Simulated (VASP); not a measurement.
All values below come from SCAN meta-GGA, VASP's PBE PAW potentials (set 64) (plane waves; VASP).

A VASP calculation is set up with these files.

INCAR:
```
# general
SYSTEM  = TlBr
PREC    = Accurate
ENCUT   = 400
LREAL   = .FALSE.
LASPH   = .TRUE.
NBANDS  = 42

# electronic loop
EDIFF   = 1E-7
NELM    = 100
ALGO    = Normal
LMAXMIX = 4
LMIXTAU = .TRUE.

# smearing
ISMEAR  = 0
SIGMA   = 0.01

# functional
METAGGA = SCAN

# output
LWAVE   = .FALSE.
LCHARG  = .FALSE.
NEDOS   = 1001

# other
LOPTICS = .TRUE.
LPEAD   = .TRUE.
CSHIFT  = 0.1
```

**POSCAR**
```
TlBr
3.9751420
  0.9999999949   0.0000000000   0.0000000000
  0.0000000000   0.9999999949   0.0000000000
  0.0000000000   0.0000000000   0.9999999949
Tl Br
1 1
Direct
  0.0000000000   0.0000000000   0.0000000000
  0.5000000000   0.5000000000   0.5000000000
```

**KPOINTS**
```
Automatic mesh
0
Gamma
9 9 9
0 0 0
```

POTCAR, in this order: Tl_d Br (PBE.64 set). Program: vasp_std.

The resulting files:

OSZICAR:
```
       N       E                     dE             d eps       ncg     rms          rms(c)
DAV:   1     0.311570741645E+02    0.31157E+02   -0.67837E+03  3012   0.340E+02
DAV:   2    -0.936292487662E+02   -0.12479E+03   -0.11672E+03  3468   0.131E+02
DAV:   3    -0.988070288158E+02   -0.51778E+01   -0.51359E+01  3606   0.237E+01
DAV:   4    -0.988310343369E+02   -0.24006E-01   -0.24000E-01  3430   0.174E+00
DAV:   5    -0.988312867303E+02   -0.25239E-03   -0.25238E-03  3562   0.170E-01    0.260E+00
DAV:   6    -0.935317628606E+02    0.52995E+01   -0.13838E+00  3072   0.557E+00    0.309E+00
DAV:   7    -0.934321140256E+02    0.99649E-01   -0.24935E-01  3006   0.191E+00    0.143E+00
DAV:   8    -0.934475348152E+02   -0.15421E-01   -0.32106E-01  3010   0.212E+00    0.539E-01
DAV:   9    -0.934609233390E+02   -0.13389E-01   -0.15866E-01  2994   0.167E+00    0.358E-01
DAV:  10    -0.934754203239E+02   -0.14497E-01   -0.32849E-02  3290   0.638E-01    0.125E-01
DAV:  11    -0.934759766944E+02   -0.55637E-03   -0.11007E-02  3064   0.442E-01    0.112E-01
DAV:  12    -0.934632813877E+02    0.12695E-01   -0.45368E-03  3110   0.295E-01    0.138E-01
DAV:  13    -0.934709304678E+02   -0.76491E-02   -0.10783E-03  3088   0.129E-01    0.757E-02
DAV:  14    -0.934788633901E+02   -0.79329E-02   -0.54826E-03  2998   0.312E-01    0.342E-02
DAV:  15    -0.934790128856E+02   -0.14950E-03   -0.21008E-04  3528   0.579E-02    0.303E-02
DAV:  16    -0.934790127050E+02    0.18059E-06   -0.35744E-06  3434   0.530E-03    0.275E-02
DAV:  17    -0.934790115360E+02    0.11690E-05   -0.55077E-07  3364   0.315E-03    0.276E-02
DAV:  18    -0.934790098941E+02    0.16419E-05   -0.10319E-05  3068   0.133E-02    0.131E-02
DAV:  19    -0.934790068475E+02    0.30466E-05   -0.16015E-06  3174   0.389E-03    0.830E-03
DAV:  20    -0.934790056489E+02    0.11986E-05   -0.10978E-07  3554   0.110E-03    0.628E-03
DAV:  21    -0.934790054697E+02    0.17922E-06   -0.63227E-07  3146   0.335E-03    0.173E-03
DAV:  22    -0.934790052970E+02    0.17264E-06   -0.16592E-07  3082   0.160E-03    0.111E-03
DAV:  23    -0.934790051508E+02    0.14617E-06   -0.29735E-08  3108   0.737E-04    0.629E-04
DAV:  24    -0.934790051372E+02    0.13629E-07   -0.67632E-09  1954   0.352E-04
   1 F= -.93479005E+02 E0= -.93479005E+02  d E =-.490961E-16
 imaginary and real dielectric function
```

### OUTCAR
```
------------------------ aborting loop because EDIFF is reached ----------------------------------------
  FORCE on cell =-STRESS in cart. coord.  units (eV):
  Direction    XX          YY          ZZ          XY          YZ          ZX
  --------------------------------------------------------------------------------------
  Total        0.0121751      0.0121751      0.0121751     -0.0000000     -0.0000000      0.0000000
  in kB        0.3105453      0.3105453      0.3105453     -0.0000000     -0.0000000      0.0000000
  external PRESSURE =       0.3105453 kB  Pullay stress =       0.0000000 kB
  volume of cell :       62.81
      direct lattice vectors                 reciprocal lattice vectors
     3.975141980  0.000000000  0.000000000     0.251563342  0.000000000  0.000000000
     0.000000000  3.975141980  0.000000000     0.000000000  0.251563342  0.000000000
     0.000000000  0.000000000  3.975141980     0.000000000  0.000000000  0.251563342
 POSITION                                       TOTAL-FORCE (eV/Angst)
 -----------------------------------------------------------------------------------
      0.00000      0.00000      0.00000         0.000000      0.000000      0.000000
      1.98757      1.98757      1.98757         0.000000      0.000000      0.000000
 -----------------------------------------------------------------------------------
    total drift:                                0.000000      0.000000      0.000000
  FREE ENERGIE OF THE ION-ELECTRON SYSTEM (eV)
  ---------------------------------------------------
  free  energy   TOTEN  =       -93.4790051372 eV

  energy  without entropy=      -93.4790051372  energy(sigma->0) =      -93.47900514

 plasma frequency squared (from intraband transitions) (eV^2)
  --------------------------------------------------------------------------------------
       0.000       0.000       0.000
       0.000       0.000       0.000
       0.000       0.000       0.000

 plasma frequency squared (from interband transitions, int dw w eps(2)(w)) (eV^2)
  --------------------------------------------------------------------------------------
     393.734       0.000       0.000       0.000       0.000       0.000
       0.000      -0.000     393.734       0.000      -0.000      -0.000
       0.000      -0.000      -0.000       0.000     393.734       0.000
```
(Selected blocks of OUTCAR.)

File OUTCAR:
```
 val. band max:        1.8989883105   @ k =   0.4444   0.0000   0.0000

 cond. band min:       4.3952740517   @ k =   0.4444   0.0000   0.0000


 Fermi energy:         1.9515005015

 k-point     1 :       0.0000    0.0000    0.0000
  band No.  band energies     occupation
      1     -12.2349      2.00000
      2      -8.3071      2.00000
      3      -8.3071      2.00000
      4      -8.1336      2.00000
      5      -8.1336      2.00000
      6      -8.1336      2.00000
      7      -2.7291      2.00000
      8       0.7001      2.00000
      9       0.7001      2.00000
     10       0.7001      2.00000
     11       9.5271      0.00000
     12       9.5271      0.00000
     13       9.5271      0.00000
     14       9.7023      0.00000
     15       9.7023      0.00000
     16      14.1143      0.00000
     17      16.3683      0.00000
     18      16.3683      0.00000
     19      16.3683      0.00000
     20      18.2221      0.00000
     21      18.2221      0.00000
     22      18.2221      0.00000
     23      18.8693      0.00000
     24      18.8693      0.00000
     25      23.5201      0.00000
     26      23.5201      0.00000
     27      23.5201      0.00000
     28      24.5301      0.00000
     29      27.3479      0.00000
     30      27.3479      0.00000
     31      27.3479      0.00000
     32      28.9977      0.00000
     33      32.5199      0.00000
     34      32.5199      0.00000
     35      33.8635      0.00000
     36      33.8635      0.00000
     37      33.8635      0.00000
     38      38.0637      0.00000
     39      38.0637      0.00000
     40      38.0657      0.00000
     41      38.1125      0.00000
     42      38.1125      0.00000

 k-point     2 :       0.1111    0.0000    0.0000
  band No.  band energies     occupation
      1     -12.2079      2.00000
      2      -8.3059      2.00000
      3      -8.2910      2.00000
      4      -8.1409      2.00000
      5      -8.1409      2.00000
      6      -8.1330      2.00000
...
```

The dielectric response may not be converged in the k-mesh; for small gaps it tends to come out too large. Unless said otherwise, spin-orbit coupling is left out, though it shifts the bands of the heavy elements here.

The structure comes from a measured TlBr entry (Pm-3m) of the Crystallography Open Database, whose conditions weren't checked. It was relaxed first.
